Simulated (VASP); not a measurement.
# SrZn2Ge2 with r2SCAN + rVV10: from relaxation to properties, part 4 of 8

Aim: relax SrZn2Ge2, then compute properties on the relaxed cell. The start is a computed cell from the Materials Project.

VASP 6.6.1; r2SCAN with rVV10; plane waves and PAW (Sr_sv, Zn, Ge_d).

Still holding for the runs below: The k-mesh is coarse for a metal.

So far. Step 3 (Second relaxation): It ends with a largest force of 0.009 eV/Å and a pressure of 0.01 GPa. The volume moved by under 0.01 %: the run met its threshold at the first step. Step 4 (Single point with fields (r2SCAN + rVV10)): In this run the pressure is 0.08 GPa, small enough to go on.

### Step 5. Band structure (r2SCAN + rVV10)

Levels along the symmetry lines show where the bands peak and cross; KPOINTS_OPT computes them in the converged potential.

The input, INCAR:

```
SYSTEM = SrZn2Ge2
PREC = Accurate
ENCUT = 410
EDIFF = 1E-06
NELM = 100
ISMEAR = 1
SIGMA = 0.2
LREAL = .FALSE.
ALGO = Normal
METAGGA = R2SCAN
LUSE_VDW = .TRUE.
IVDW_NL = 2
BPARAM = 11.95
CPARAM = 0.0093
LASPH = .TRUE.
NBANDS = 47
LORBIT = 11
LWAVE = .FALSE.
LCHARG = .FALSE.
KPAR = 4
```

The input, POSCAR:

```
SrZn2Ge2
1.0
   -4.3739000994      0.0000000000      0.0000000000
    0.0000000000      4.3739000994      0.0000000000
    2.1869500497     -2.1869500497     -5.1946402466
Sr Zn Ge
1 2 2
Direct
    0.0000000000      0.0000000000      0.0000000000
    0.2500000000      0.7500000000      0.5000000000
    0.7500000000      0.2500000000      0.5000000000
    0.3798874550      0.3798874550      0.7597749100
    0.6201125450      0.6201125450      0.2402250900
```

The input, KPOINTS:

```
Automatic mesh
0
Gamma
5 5 5
0 0 0
```

The input, KPOINTS_OPT:

```
Line mode
16
Line-mode
Reciprocal
  0.00000000   0.00000000   0.00000000 GAMMA
  0.50000000   0.50000000  -0.50000000 X

  0.50000000   0.50000000  -0.50000000 X
  0.58862103   0.41137897  -0.50000000 Y

  0.58862103   0.41137897  -0.50000000 Y
  0.58862103   0.00000000  -0.29431051 S

  0.58862103   0.00000000  -0.29431051 S
  0.00000000   0.00000000   0.00000000 GAMMA

  0.00000000   0.00000000   0.00000000 GAMMA
  0.00000000   0.00000000   0.50000000 Z

  0.00000000   0.00000000   0.50000000 Z
  0.41137897   0.00000000   0.29431051 S1

  0.41137897   0.00000000   0.29431051 S1
  0.50000000   0.00000000   0.00000000 N

  0.50000000   0.00000000   0.00000000 N
  0.50000000   0.50000000  -0.25000000 P

  0.50000000   0.50000000  -0.25000000 P
  0.41137897   0.41137897   0.08862103 Y1

  0.41137897   0.41137897   0.08862103 Y1
  0.00000000   0.00000000   0.50000000 Z

  0.50000000   0.50000000  -0.50000000 X
  0.50000000   0.50000000  -0.25000000 P
```

Potentials, in the order of the species: Sr_sv, Zn and Ge_d (PBE family, release 64).

Launch:

```sh
$ mpirun -np 4 vasp_std
```

The program printed:

```text
[... set-up lines as in an earlier step ...]
 entering main loop
       N       E                     dE             d eps       ncg     rms          rms(c)
Total rVV10 correction in eV:      1.6949202    63.9978350
Total rVV10 correction in eV:      1.6949202    63.9978350
Total rVV10 correction in eV:      1.6949202    63.9978350
Total rVV10 correction in eV:      1.6949202    63.9978350
DAV:   1     0.503612512783E+03    0.50361E+03   -0.24570E+04  2112   0.262E+03
DAV:   2     0.262962931205E+02   -0.47732E+03   -0.44636E+03  1700   0.703E+02
DAV:   3    -0.654401186263E+02   -0.91736E+02   -0.90166E+02  1832   0.174E+02
DAV:   4    -0.702976065332E+02   -0.48575E+01   -0.48258E+01  2169   0.442E+01
DAV:   5    -0.704756579854E+02   -0.17805E+00   -0.17786E+00  2357   0.806E+00    0.165E+01
Total rVV10 correction in eV:      1.6833512    63.9978347
Total rVV10 correction in eV:      1.6833512    63.9978347
Total rVV10 correction in eV:      1.6833512    63.9978347
Total rVV10 correction in eV:      1.6833512    63.9978347
DAV:   6    -0.611128926943E+02    0.93628E+01   -0.59589E+00  2617   0.297E+01    0.940E+00
Total rVV10 correction in eV:      1.6915525    63.9978347
Total rVV10 correction in eV:      1.6915525    63.9978347
Total rVV10 correction in eV:      1.6915525    63.9978347
Total rVV10 correction in eV:      1.6915525    63.9978347
DAV:   7    -0.610317332469E+02    0.81159E-01   -0.12169E+00  1996   0.103E+01    0.463E+00
Total rVV10 correction in eV:      1.6956214    63.9978347
Total rVV10 correction in eV:      1.6956214    63.9978347
Total rVV10 correction in eV:      1.6956214    63.9978347
Total rVV10 correction in eV:      1.6956214    63.9978347
DAV:   8    -0.610504551435E+02   -0.18722E-01   -0.12469E-01  2055   0.217E+00    0.984E-01
Total rVV10 correction in eV:      1.6954655    63.9978347
Total rVV10 correction in eV:      1.6954655    63.9978347
Total rVV10 correction in eV:      1.6954655    63.9978347
Total rVV10 correction in eV:      1.6954655    63.9978347
DAV:   9    -0.610495636522E+02    0.89149E-03   -0.19249E-02  2375   0.133E+00    0.503E-01
Total rVV10 correction in eV:      1.6954931    63.9978347
Total rVV10 correction in eV:      1.6954931    63.9978347
Total rVV10 correction in eV:      1.6954931    63.9978347
Total rVV10 correction in eV:      1.6954931    63.9978347
DAV:  10    -0.610502051921E+02   -0.64154E-03   -0.49911E-03  2104   0.548E-01    0.107E-01
Total rVV10 correction in eV:      1.6956245    63.9978347
Total rVV10 correction in eV:      1.6956245    63.9978347
Total rVV10 correction in eV:      1.6956245    63.9978347
Total rVV10 correction in eV:      1.6956245    63.9978347
DAV:  11    -0.610501388093E+02    0.66383E-04   -0.37845E-04  2249   0.169E-01    0.359E-02
Total rVV10 correction in eV:      1.6957857    63.9978347
Total rVV10 correction in eV:      1.6957857    63.9978347
Total rVV10 correction in eV:      1.6957857    63.9978347
Total rVV10 correction in eV:      1.6957857    63.9978347
DAV:  12    -0.610501620281E+02   -0.23219E-04   -0.46853E-05  2093   0.507E-02    0.127E-02
Total rVV10 correction in eV:      1.6958296    63.9978347
Total rVV10 correction in eV:      1.6958296    63.9978347
Total rVV10 correction in eV:      1.6958296    63.9978347
Total rVV10 correction in eV:      1.6958296    63.9978347
DAV:  13    -0.610501647048E+02   -0.26767E-05   -0.54191E-06  1838   0.147E-02    0.327E-03
Total rVV10 correction in eV:      1.6958484    63.9978347
Total rVV10 correction in eV:      1.6958484    63.9978347
Total rVV10 correction in eV:      1.6958484    63.9978347
Total rVV10 correction in eV:      1.6958484    63.9978347
DAV:  14    -0.610501656825E+02   -0.97776E-06   -0.55491E-07  1168   0.601E-03
Total rVV10 correction in eV:      1.6958449    63.9978347
Total rVV10 correction in eV:      1.6958449    63.9978347
Total rVV10 correction in eV:      1.6958449    63.9978347
Total rVV10 correction in eV:      1.6958449    63.9978347
Total rVV10 correction in eV:      1.6958485    63.9978347
Total rVV10 correction in eV:      1.6958485    63.9978347
Total rVV10 correction in eV:      1.6958485    63.9978347
Total rVV10 correction in eV:      1.6958485    63.9978347
   1 F= -.61050166E+02 E0= -.61049374E+02  d E =-.237650E-02
 Start KPOINTS_OPT (optional k-point list driver)
k-point batch [1-18\176]
       N       E                     dE             ncg
DAV:   1    -0.908482931587E+03   -0.19122E+05     2089
DAV:   2    -0.963122515719E+04   -0.87227E+04     1692
DAV:   3    -0.112690147172E+05   -0.16378E+04     1849
DAV:   4    -0.113509325311E+05   -0.81918E+02     2129
DAV:   5    -0.113537430920E+05   -0.28106E+01     2394
DAV:   6    -0.113537930541E+05   -0.49962E-01     2131
DAV:   7    -0.113537951000E+05   -0.20458E-02     2360
DAV:   8    -0.113537951226E+05   -0.22689E-04     1909
DAV:   9    -0.113537951231E+05   -0.43273E-06     1271
[...]
k-point batch [163-176\176]
       N       E                     dE             ncg
DAV:   1     0.494255341594E+04   -0.26002E+05     1638
DAV:   2    -0.197148799087E+04   -0.69140E+04     1316
DAV:   3    -0.327527644588E+04   -0.13038E+04     1479
DAV:   4    -0.334089769104E+04   -0.65621E+02     1736
DAV:   5    -0.334289557810E+04   -0.19979E+01     1861
DAV:   6    -0.334293007272E+04   -0.34495E-01     1705
DAV:   7    -0.334293149110E+04   -0.14184E-02     1833
DAV:   8    -0.334293150369E+04   -0.12589E-04     1554
DAV:   9    -0.334293150393E+04   -0.23857E-06     1041
```

The job ended after 4.5 min (4 MPI ranks of AMD EPYC 9R45, shared host; peak memory 1.4 GiB; 18 min of CPU time).

OUTCAR, selected parts (step 5):

```text
   k-points           NKPTS =     18   k-points in BZ     NKDIM =     18   number of bands    NBANDS=     47

   NELECT =      62.0000    total number of electrons

 E-fermi :   4.8696

 k-point     1 :       0.0000    0.0000    0.0000
  band No.  band energies     occupation
    ...
     29       2.1076      2.00000
     30       4.1396      2.00000
     31       4.1396      2.00000
     32       4.3404      2.00118
     33       4.8007      1.54625
     34       6.3432     -0.00000
     35       7.4257     -0.00000
     36       8.6288     -0.00000
     37       9.7298      0.00000
     38      10.6205      0.00000
    ...

  Total        0.0061563      0.0061563      0.0191851      0.0000000      0.0000000     -0.0000000
  in kB        0.0992510      0.0992510      0.3093013      0.0000000      0.0000000     -0.0000000
  external PRESSURE =       0.1692678 kB  Pullay stress =       0.0000000 kB

 POSITION                                       TOTAL-FORCE (eV/Angst)
 -----------------------------------------------------------------------------------
      0.00000      0.00000      0.00000        -0.000000      0.000000      0.000000
      0.00000      2.18695     -2.59732         0.000000     -0.000000     -0.000000
     -2.18695      0.00000     -2.59732         0.000000      0.000000      0.000000
     -0.00000      0.00000     -3.94676        -0.000000      0.000000      0.008603
     -2.18695      2.18695     -1.24788        -0.000000      0.000000     -0.008603
 -----------------------------------------------------------------------------------
    total drift:                               -0.000000      0.000000     -0.000000

  FREE ENERGIE OF THE ION-ELECTRON SYSTEM (eV)
  ---------------------------------------------------
  free  energy   TOTEN  =       -61.0501656825 eV

  energy  without entropy=      -61.0477891857  energy(sigma->0) =      -61.04937352

[... 11 parts as in an earlier step ...]

[... 5 further parts left out ...]
```

Spin-orbit coupling is off here; it would split degenerate levels. The cell is typed on its shortest vectors, so the axes of tensors and the coordinates of k-points follow the printed cell and not the standard setting.

Numbers from this step:

| Quantity | Value |
| --- | --- |
| SCF cycles | 14 |
| bands | 47 |
| pressure | 0.01693 GPa |

The electronic bands at the labelled points (eV, zero at the Fermi level; # counts the bands kept):

| point | #12 | #13 | #14 | #15 | #16 | #17 | #18 | #19 |
| --- | --- | --- | --- | --- | --- | --- | --- | --- |
| Γ | -2.76 | -2.76 | -0.73 | -0.73 | -0.53 | -0.07 | 1.47 | 2.56 |
| 0.47 of the way | -4.69 | -2.67 | -2.58 | -2.47 | 2.60 | 2.67 | 3.06 | 3.24 |
| X | -5.59 | -4.20 | -3.25 | -2.32 | 0.68 | 2.31 | 2.46 | 4.94 |
| 0.47 of the way | -5.42 | -4.24 | -3.22 | -2.28 | 0.67 | 2.30 | 2.51 | 4.87 |
| Y | -4.91 | -4.35 | -3.12 | -2.17 | 0.65 | 2.30 | 2.61 | 4.75 |
| 0.47 of the way | -3.73 | -3.57 | -2.66 | -1.63 | 1.13 | 1.82 | 2.39 | 3.48 |
| S | -3.02 | -2.48 | -2.35 | 0.04 | 0.61 | 1.44 | 2.05 | 2.56 |
| 0.47 of the way | -4.20 | -2.93 | -1.84 | -1.61 | 0.79 | 1.54 | 3.68 | 3.72 |
| Γ | -2.76 | -2.76 | -0.73 | -0.73 | -0.53 | -0.07 | 1.47 | 2.56 |
| 0.47 of the way | -2.94 | -2.94 | -1.26 | -0.10 | -0.10 | 0.53 | 1.27 | 3.35 |
| Z | -3.10 | -1.61 | -1.30 | 0.23 | 0.45 | 0.89 | 0.89 | 3.63 |
| 0.47 of the way | -2.94 | -1.44 | -1.08 | -0.54 | 0.91 | 1.47 | 1.56 | 2.26 |
| S1 | -3.02 | -2.48 | -2.35 | 0.04 | 0.61 | 1.44 | 2.05 | 2.56 |
| 0.47 of the way | -4.02 | -2.35 | -1.82 | -0.29 | 0.86 | 1.04 | 1.42 | 2.38 |
| N | -4.92 | -2.27 | -1.25 | -0.48 | 0.33 | 0.95 | 1.47 | 2.17 |
| 0.53 of the way | -4.91 | -3.43 | -2.79 | -2.21 | 0.41 | 2.95 | 3.13 | 3.58 |
| P | -5.68 | -3.99 | -2.83 | -2.83 | -0.17 | 3.53 | 3.53 | 4.32 |
| 0.47 of the way | -5.48 | -4.11 | -3.10 | -2.47 | 0.17 | 2.70 | 3.36 | 4.36 |
| Y1 | -4.91 | -4.35 | -3.12 | -2.17 | 0.65 | 2.30 | 2.61 | 4.75 |
| 0.47 of the way | -4.47 | -1.91 | -1.89 | -0.92 | 1.09 | 1.68 | 1.75 | 2.55 |
| Z | -3.10 | -1.61 | -1.30 | 0.23 | 0.45 | 0.89 | 0.89 | 3.63 |
| jump to X | -5.59 | -4.20 | -3.25 | -2.32 | 0.68 | 2.31 | 2.46 | 4.94 |
| 0.53 of the way | -5.63 | -4.09 | -3.12 | -2.50 | 0.14 | 2.70 | 3.35 | 4.51 |
| P | -5.68 | -3.99 | -2.83 | -2.83 | -0.17 | 3.53 | 3.53 | 4.32 |

Of the projections kept (Sr, Zn, Ge), the largest for each band there; the rest of the weight can lie on other orbitals:

| point | #12 | #13 | #14 | #15 | #16 | #17 | #18 | #19 |
| --- | --- | --- | --- | --- | --- | --- | --- | --- |
| Γ | Ge 0.49 | Ge 0.49 | Ge 0.79 | Ge 0.79 | Zn 0.92 | Sr 0.55 | Zn 0.44 | Ge 0.62 |
| X | Zn 0.75 | Ge 0.68 | Ge 0.63 | Ge 0.51 | Ge 0.61 | Zn 0.47 | Ge 0.48 | Sr 0.93 |
| Y | Zn 0.63 | Ge 0.64 | Ge 0.67 | Ge 0.51 | Ge 0.59 | Zn 0.46 | Ge 0.46 | Sr 0.80 |
| S | Ge 0.55 | Ge 0.62 | Ge 0.72 | Ge 0.61 | Zn 0.66 | Zn 0.44 | Sr 0.45 | Ge 0.73 |
| Γ | Ge 0.49 | Ge 0.49 | Ge 0.79 | Ge 0.79 | Zn 0.92 | Sr 0.55 | Zn 0.44 | Ge 0.62 |
| Z | Ge 0.59 | Zn 0.76 | Ge 0.77 | Zn 0.42 | Ge 0.70 | Ge 0.65 | Ge 0.65 | Zn 0.79 |

There is no gap at this level.

(Part 4 of 8 ends here.)

[Lines on the potential files, build, host, timing and source positions are cut from VASP's logs without a mark.]

[Logs are printed without paths, hosts, clocks, repeated set-up lines and the standing remarks that a program may print on its own settings, such as how far it seeks lower states.]

[Hosts, paths, dates, database ids (printed as entryN), source tags and the programs' standing remarks are cut or masked in the printed files.]

[A measured line is paired with the nearest computed mode of its activity, which favours agreement.]

[In band tables of VASP the shares of atoms and orbitals are scaled to a sum of 1 inside the atoms' spheres.]
